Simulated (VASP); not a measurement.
All values below come from PBEsol GGA, VASP's PBE PAW potentials (set 64) (plane waves; VASP).

VASP input:

KPOINTS:
```
Automatic
0
G
  9 9 6
```

### INCAR
```
SYSTEM = PtTe2
PREC = Accurate
ENCUT = 500
EDIFF = 1E-6
NELM = 100
ALGO = Normal
LREAL = .FALSE.
LASPH = .TRUE.
ISMEAR = 1
SIGMA = 0.1
GGA = PS
LMAXMIX = 6
LWAVE = .FALSE.
LCHARG = .FALSE.
IBRION = 2
ISIF = 3
NSW = 40
EDIFFG = -0.02
PSTRESS = 100
```

POSCAR:
```
PtTe2
1
    1.9992976738    -3.4628846524     0.0000000000
    1.9992976738     3.4628846524     0.0000000000
    0.0000000000     0.0000000000     4.9478321113
Te Pt
2 1
Direct
  0.3333330000   0.6666670000   0.2703036007
  0.6666670000   0.3333330000   0.7296963993
  0.0000000000   0.0000000000   0.0000000000
```

POTCAR, in this order: Te Pt (PBE.64 set). Program: vasp_std.

The run wrote:

File OUTCAR:
```
 ion  position               nearest neighbor table
   1  0.333  0.667  0.270-   3 2.67   3 2.67   3 2.67   2 3.24   2 3.24   2 3.24   2 3.53   2 3.53
                             2 3.53
   2  0.667  0.333  0.730-   3 2.67   3 2.67   3 2.67   1 3.24   1 3.24   1 3.24   1 3.53   1 3.53
                             1 3.53
   3  0.000  0.000  0.000-   1 2.67   2 2.67   2 2.67   1 2.67   2 2.67   1 2.67
  LATTYP: Found a hexagonal cell.
 ALAT       =     3.9985949163
 C/A-ratio  =     1.2373926879
 Subroutine PRICEL returns:
 Original cell was already a primitive cell.
 Subroutine GETGRP returns: Found 12 space group operations
The static configuration has the point symmetry D_3d.
The dynamic configuration has the point symmetry D_3d.
 Subroutine INISYM returns: Found 12 space group operations
 Subroutine IBZKPT returns following result:
 Found     62 irreducible k-points:

 Following reciprocal coordinates:
            Coordinates               Weight
  0.000000  0.000000  0.000000      1.000000
  0.111111 -0.000000  0.000000      6.000000
  0.222222 -0.000000  0.000000      6.000000
  0.333333 -0.000000  0.000000      6.000000
  0.444444 -0.000000  0.000000      6.000000
...
```

**OSZICAR**
```
...
DAV:   6    -0.153516940327E+02    0.30495E+00   -0.25721E+00  1923   0.147E+01    0.990E+00
DAV:   7    -0.152419113800E+02    0.10978E+00   -0.65375E-01  1909   0.829E+00    0.414E+00
DAV:   8    -0.152108939557E+02    0.31017E-01   -0.76762E-02  2035   0.246E+00    0.105E+00
DAV:   9    -0.152088889163E+02    0.20050E-02   -0.93152E-03  2140   0.863E-01    0.482E-01
DAV:  10    -0.152088420436E+02    0.46873E-04   -0.11801E-03  2189   0.257E-01    0.749E-02
DAV:  11    -0.152088165595E+02    0.25484E-04   -0.22209E-04  2077   0.129E-01    0.339E-02
DAV:  12    -0.152088172186E+02   -0.65909E-06   -0.12200E-05  2161   0.285E-02    0.343E-02
DAV:  13    -0.152088161504E+02    0.10682E-05   -0.17670E-06  1455   0.102E-02    0.576E-03
DAV:  14    -0.152088156376E+02    0.51281E-06   -0.21286E-06  1155   0.132E-02
   1 F= -.10932696E+02 E0= -.10932845E+02  d E =-.109327E+02
       N       E                     dE             d eps       ncg     rms          rms(c)
DAV:   1    -0.163543214580E+02   -0.11455E+01   -0.30106E+01  2007   0.507E+01    0.101E+01
DAV:   2    -0.149500703442E+02    0.14043E+01   -0.89190E+00  1930   0.283E+01    0.499E+00
DAV:   3    -0.146942038334E+02    0.25587E+00   -0.74216E-01  1958   0.934E+00    0.157E+00
DAV:   4    -0.146507395808E+02    0.43464E-01   -0.16388E-01  1993   0.227E+00    0.690E-01
DAV:   5    -0.146404356956E+02    0.10304E-01   -0.25574E-02  2175   0.135E+00    0.912E-01
DAV:   6    -0.146404328625E+02    0.28331E-05   -0.58293E-03  1951   0.468E-01    0.470E-01
DAV:   7    -0.146402283026E+02    0.20456E-03   -0.11286E-03  1965   0.329E-01    0.280E-01
DAV:   8    -0.146402454157E+02   -0.17113E-04   -0.10926E-04  2239   0.739E-02    0.396E-02
DAV:   9    -0.146402374434E+02    0.79724E-05   -0.19280E-05  2154   0.423E-02    0.190E-02
DAV:  10    -0.146402370781E+02    0.36528E-06   -0.19536E-06  1078   0.950E-03
   2 F= -.10792692E+02 E0= -.10792300E+02  d E =0.140004E+00
       N       E                     dE             d eps       ncg     rms          rms(c)
DAV:   1    -0.158745713348E+02   -0.12343E+01   -0.14102E+01  2000   0.338E+01    0.577E+00
DAV:   2    -0.152247789511E+02    0.64979E+00   -0.35154E+00  1923   0.204E+01    0.386E+00
DAV:   3    -0.151326157541E+02    0.92163E-01   -0.29047E-01  1916   0.548E+00    0.194E+00
DAV:   4    -0.151115131341E+02    0.21103E-01   -0.46541E-02  2028   0.121E+00    0.919E-01
DAV:   5    -0.151055782057E+02    0.59349E-02   -0.19634E-02  2154   0.960E-01    0.779E-01
DAV:   6    -0.151057777682E+02   -0.19956E-03   -0.29492E-03  1979   0.514E-01    0.380E-01
DAV:   7    -0.151056204172E+02    0.15735E-03   -0.47235E-04  1937   0.223E-01    0.193E-01
DAV:   8    -0.151055952137E+02    0.25203E-04   -0.10083E-04  2042   0.562E-02    0.772E-02
DAV:   9    -0.151055949849E+02    0.22875E-06   -0.18487E-06  1849   0.972E-03
   3 F= -.10970084E+02 E0= -.10970063E+02  d E =-.373877E-01
       N       E                     dE             d eps       ncg     rms          rms(c)
DAV:   1    -0.151029036236E+02    0.26916E-02   -0.12612E-03  1958   0.326E-01    0.582E-02
DAV:   2    -0.151028493884E+02    0.54235E-04   -0.34800E-04  1930   0.192E-01    0.287E-02
DAV:   3    -0.151028385134E+02    0.10875E-04   -0.31703E-05  1972   0.593E-02    0.172E-02
DAV:   4    -0.151028369451E+02    0.15684E-05   -0.62122E-06  1972   0.136E-02    0.526E-03
DAV:   5    -0.151028367545E+02    0.19053E-06   -0.13901E-06  1000   0.102E-02
   4 F= -.10970106E+02 E0= -.10970080E+02  d E =-.374097E-01
       N       E                     dE             d eps       ncg     rms          rms(c)
DAV:   1    -0.150955147693E+02    0.73222E-02   -0.46761E-01  1909   0.485E+00    0.676E-01
DAV:   2    -0.150911897400E+02    0.43250E-02   -0.40698E-02  1902   0.197E+00    0.346E-01
DAV:   3    -0.150901291201E+02    0.10606E-02   -0.30469E-03  2217   0.579E-01    0.109E-01
DAV:   4    -0.150898781932E+02    0.25093E-03   -0.13005E-03  1979   0.211E-01    0.977E-02
DAV:   5    -0.150898664109E+02    0.11782E-04   -0.86942E-05  2329   0.823E-02    0.115E-01
DAV:   6    -0.150898680649E+02   -0.16540E-05   -0.43146E-06  2000   0.178E-02    0.758E-02
DAV:   7    -0.150898642182E+02    0.38467E-05   -0.99239E-06  2007   0.250E-02    0.890E-03
DAV:   8    -0.150898641945E+02    0.23703E-07   -0.81153E-07   958   0.629E-03
   5 F= -.10978936E+02 E0= -.10978483E+02  d E =-.883021E-02
       N       E                     dE             d eps       ncg     rms          rms(c)
DAV:   1    -0.150732159078E+02    0.16648E-01   -0.23458E+00  1909   0.109E+01    0.155E+00
DAV:   2    -0.150506195133E+02    0.22596E-01   -0.21886E-01  1944   0.449E+00    0.768E-01
DAV:   3    -0.150449142772E+02    0.57052E-02   -0.16797E-02  2196   0.135E+00    0.253E-01
DAV:   4    -0.150436744298E+02    0.12398E-02   -0.64936E-03  2042   0.477E-01    0.206E-01
DAV:   5    -0.150435993423E+02    0.75088E-04   -0.48430E-04  2273   0.194E-01    0.246E-01
DAV:   6    -0.150436076128E+02   -0.82705E-05   -0.22245E-05  2091   0.393E-02    0.170E-01
DAV:   7    -0.150435931538E+02    0.14459E-04   -0.43344E-05  1972   0.524E-02    0.248E-02
DAV:   8    -0.150435929291E+02    0.22470E-06   -0.42017E-06  2077   0.135E-02
   6 F= -.10981696E+02 E0= -.10981411E+02  d E =-.115906E-01
       N       E                     dE             d eps       ncg     rms          rms(c)
DAV:   1    -0.150713036529E+02   -0.27710E-01   -0.41405E-01  1909   0.461E+00    0.647E-01
DAV:   2    -0.150675091703E+02    0.37945E-02   -0.36422E-02  1937   0.187E+00    0.338E-01
DAV:   3    -0.150665533099E+02    0.95586E-03   -0.28211E-03  2217   0.547E-01    0.111E-01
DAV:   4    -0.150663106475E+02    0.24266E-03   -0.10287E-03  1993   0.189E-01    0.847E-02
DAV:   5    -0.150662986800E+02    0.11968E-04   -0.87211E-05  2294   0.797E-02    0.103E-01
DAV:   6    -0.150663006140E+02   -0.19341E-05   -0.50447E-06  2021   0.200E-02    0.617E-02
DAV:   7    -0.150662990265E+02    0.15875E-05   -0.54490E-06  1830   0.182E-02    0.931E-03
DAV:   8    -0.150662990378E+02   -0.11288E-07   -0.61680E-07   958   0.528E-03
   7 F= -.10983562E+02 E0= -.10983038E+02  d E =-.134564E-01
       N       E                     dE             d eps       ncg     rms          rms(c)
DAV:   1    -0.150639125738E+02    0.23865E-02   -0.60455E-03  1909   0.555E-01    0.801E-02
DAV:   2    -0.150638550557E+02    0.57518E-04   -0.54290E-04  1923   0.227E-01    0.395E-02
DAV:   3    -0.150638408910E+02    0.14165E-04   -0.41808E-05  2217   0.671E-02    0.132E-02
DAV:   4    -0.150638376916E+02    0.31993E-05   -0.15830E-05  2014   0.234E-02    0.102E-02
DAV:   5    -0.150638375648E+02    0.12685E-06   -0.11312E-06  1014   0.961E-03
   8 F= -.10983606E+02 E0= -.10983112E+02  d E =-.135000E-01
       N       E                     dE             d eps       ncg     rms          rms(c)
DAV:   1    -0.150627964468E+02    0.10412E-02   -0.10703E-03  1909   0.234E-01    0.305E-02
DAV:   2    -0.150627861349E+02    0.10312E-04   -0.10087E-04  1951   0.981E-02    0.207E-02
DAV:   3    -0.150627836219E+02    0.25131E-05   -0.75684E-06  2189   0.285E-02    0.582E-03
DAV:   4    -0.150627831184E+02    0.50343E-06   -0.25154E-06  1350   0.979E-03
   9 F= -.10983604E+02 E0= -.10983123E+02  d E =-.134982E-01
       N       E                     dE             d eps       ncg     rms          rms(c)
DAV:   1    -0.150612547698E+02    0.15289E-02   -0.30217E-02  1902   0.127E+00    0.145E-01
DAV:   2    -0.150608133048E+02    0.44147E-03   -0.19318E-03  2126   0.400E-01    0.967E-02
DAV:   3    -0.150607264973E+02    0.86807E-04   -0.22162E-04  2042   0.145E-01    0.349E-02
DAV:   4    -0.150606969756E+02    0.29522E-04   -0.91030E-05  2210   0.660E-02    0.241E-02
DAV:   5    -0.150606965692E+02    0.40639E-06   -0.64529E-06  2056   0.206E-02
  10 F= -.10983881E+02 E0= -.10983376E+02  d E =-.277328E-03
```

### OUTCAR
```
------------------------ aborting loop because EDIFF is reached ----------------------------------------
  FORCE on cell =-STRESS in cart. coord.  units (eV):
  Direction    XX          YY          ZZ          XY          YZ          ZX
  --------------------------------------------------------------------------------------
  Total        4.1290210      4.1290191      4.0581931      0.0000000     -0.0000000      0.0000000
  in kB      101.2805470    101.2805024     99.5432134      0.0000000     -0.0000000      0.0000000
  external PRESSURE =       0.7014209 kB  Pullay stress =     100.0000000 kB
  volume of cell :       65.32
      direct lattice vectors                 reciprocal lattice vectors
     1.980680232 -3.430638038 -0.000000000     0.252438527 -0.145745484  0.000000000
     1.980680232  3.430638038  0.000000000     0.252438527  0.145745484  0.000000000
    -0.000000000  0.000000000  4.806316557     0.000000000 -0.000000000  0.208059538
  FREE ENERGIE OF THE ION-ELECTRON SYSTEM (eV)
  ---------------------------------------------------
  free  energy   TOTEN  =       -15.0606965692 eV

  energy  without entropy=      -15.0591803344  energy(sigma->0) =      -15.06019116
  enthalpy is  TOTEN    =       -10.9838811374 eV   P V=        4.0768154317

 reached required accuracy - stopping structural energy minimisation
```
(Selected blocks of OUTCAR.)

### CONTCAR
```
PtTe2
   1.00000000000000
     1.9806802315480456   -3.4306380383732007   -0.0000000000000000
     1.9806802315480456    3.4306380383732007    0.0000000000000000
    -0.0000000000000000    0.0000000000000000    4.8063165568455490
  Te              Pt
     2     1
Direct
     0.3333330000000032    0.6666669999999968    0.2770570183886276
     0.6666669999999968    0.3333330000000032    0.7229429816113726
     0.0000000000000000    1.0000000000000000    1.0000000000000000
```

**OUTCAR**
```
 val. band max:       10.2383110284   @ k =   0.1111  -0.0000   0.0000

 cond. band min:      10.2612997016   @ k =   0.3333   0.2222   0.0000


 Fermi energy:        10.2594714783

 k-point     1 :       0.0000    0.0000    0.0000
  band No.  band energies     occupation
      1      -4.7123      2.00000
      2      -0.1024      2.00000
      3       2.8521      2.00000
      4       4.0812      2.00000
      5       4.0812      2.00000
      6       6.2386      2.00000
      7       6.2386      2.00000
      8       7.4273      2.00000
      9       9.7582      2.00000
     10       9.7583      2.00000
     11      10.8157     -0.00000
     12      10.8158     -0.00000
     13      11.8597     -0.00000
     14      12.8184      0.00000
     15      14.9802      0.00000

 k-point     2 :       0.1111   -0.0000    0.0000
  band No.  band energies     occupation
      1      -4.5652      2.00000
      2      -0.2492      2.00000
      3       3.0216      2.00000
      4       4.1603      2.00000
      5       4.2572      2.00000
      6       6.1160      2.00000
      7       6.1714      2.00000
      8       7.2180      2.00000
      9       8.7073      2.00000
     10       9.1196      2.00000
     11      10.2383      1.34941
     12      11.4636     -0.00000
     13      12.7432      0.00000
     14      13.2292      0.00000
     15      15.3216      0.00000

 k-point     3 :       0.2222   -0.0000    0.0000
  band No.  band energies     occupation
      1      -4.1379      2.00000
      2      -0.6207      2.00000
      3       3.5051      2.00000
      4       4.3802      2.00000
      5       4.5789      2.00000
      6       5.5817      2.00000
      7       6.0238      2.00000
      8       6.6424      2.00000
      9       7.8546      2.00000
     10       8.2109      2.00000
     11       9.2988      2.00000
     12      12.3611      0.00000
     13      12.3921      0.00000
     14      14.1489      0.00000
     15      15.4197      0.00000
...
```

Energy and stress use the plane-wave basis of the starting cell. Unless said otherwise, spin-orbit coupling is left out, though it shifts the bands of the heavy elements here.

The compound is PtTe2 in the 1T layered structure. This run relaxes it under an external pressure of 10 GPa. Symmetry was kept, so distortions that lower it aren't found.
